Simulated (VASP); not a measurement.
A cell of MoSi2 (MoSi2 type) near equilibrium:

```
CELL_PARAMETERS angstrom
     -1.60817     1.60817     3.93391
      1.60817    -1.60817     3.93391
      1.60817     1.60817    -3.93391
ATOMIC_POSITIONS crystal
  Si 0.66490 0.66490 0.00000
  Si 0.33510 0.33510 0.00000
  Mo 0.00000 0.00000 0.00000
```

Calculation: PBE GGA, VASP's PBE PAW potentials (set 64) (plane waves; VASP).

| run | ΔE (meV/atom) | σxx | σyy | σzz | largest shear component, with its sign (GPa) | largest force (eV/Å) |
|---|---|---|---|---|---|---|
| as it is | 0.0 | 0.29 | 0.29 | 0.55 | 0.00 | 0.013 |
| after one change | 47.7 | 1.59 | 1.59 | 4.00 | 0.00 | 1.933 |
Stress is in GPa, positive when the cell is compressed.

Task: Which change was made?
(A) atom 3 (Mo) moved by -0.150 Å along z
(B) biaxial strain of -1.5 % in the yz plane with the ions relaxed
(C) biaxial strain of +2.0 % in the xy plane
(D) isotropic strain of +2.0 %

Result: A, atom 3 (Mo) moved by -0.150 Å along z

The compound is MoSi2 in the MoSi2 type structure.
